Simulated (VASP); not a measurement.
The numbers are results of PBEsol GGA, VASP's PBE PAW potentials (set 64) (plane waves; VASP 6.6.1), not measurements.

VASP ran on this input.

KPOINTS:
```
Regular mesh
0
Gamma
 9 9 9
```

File POSCAR:
```
Cu3Au
1
    3.5614976130    -0.0000000000     0.0000000000
   -0.0000000000     3.5614976130    -0.0000000000
    0.0000000000    -0.0000000000     3.5614976130
Cu Au
3 1
Direct
  0.0000000000   0.5000000000   0.5000000000
  0.5000000000   0.0000000000   0.5000000000
  0.5000000000   0.5000000000   0.0000000000
  0.0000000000   0.0000000000   0.0000000000
```

**INCAR**
```
! general
SYSTEM   =  Cu3Au
PREC     =  Accurate
ENCUT    =  500
LREAL    =  F
LASPH    =  T

! electronic loop
EDIFF    =  1E-6
NELM     =  100
ALGO     =  Normal
LMAXMIX  =  6

! smearing
ISMEAR   =  1
SIGMA    =  0.1

! functional
GGA      =  PS

! ions
IBRION   =  2
NSW      =  40
ISIF     =  3
EDIFFG   =  -0.02
PSTRESS  =  300

! output
LWAVE    =  F
LCHARG   =  F
```

POTCAR, in this order: Cu Au (PBE.64 set). Program: vasp_std.

Unless said otherwise, spin-orbit coupling is left out, though it shifts the bands of the heavy elements here.

**Question.** Estimate the energy per atom (σ→0, without the PV term) and band gap (on the k-mesh).

**Answer.** 
The energy per atom (σ→0) is -4.137 eV/atom and the band gap (on the k-mesh) is none (metal, semimetal or under 0.01 eV).

### OSZICAR
```
...
DAV:   8    -0.165828549621E+02    0.60555E-01   -0.50568E-01  2716   0.116E+01    0.399E+00
DAV:   9    -0.165700534980E+02    0.12801E-01   -0.32041E-01  2828   0.139E+01    0.197E+00
DAV:  10    -0.165462675678E+02    0.23786E-01   -0.12344E-01  2924   0.922E+00    0.165E-01
DAV:  11    -0.165469715994E+02   -0.70403E-03   -0.92109E-03  2350   0.101E+00    0.195E-01
DAV:  12    -0.165468295686E+02    0.14203E-03   -0.49330E-04  2796   0.330E-01    0.252E-02
DAV:  13    -0.165468262747E+02    0.32939E-05   -0.83220E-05  2454   0.888E-02    0.140E-02
DAV:  14    -0.165468259067E+02    0.36791E-06   -0.33394E-06  1374   0.254E-02
   1 F= -.80880281E+01 E0= -.80878429E+01  d E =-.808803E+01
```

The compound is Cu3Au in the L1_2 structure. It was relaxed first under an external pressure of 30 GPa. With PSTRESS set, F and E0 in the last line of OSZICAR include the PV term; the energies in the DAV lines don't.
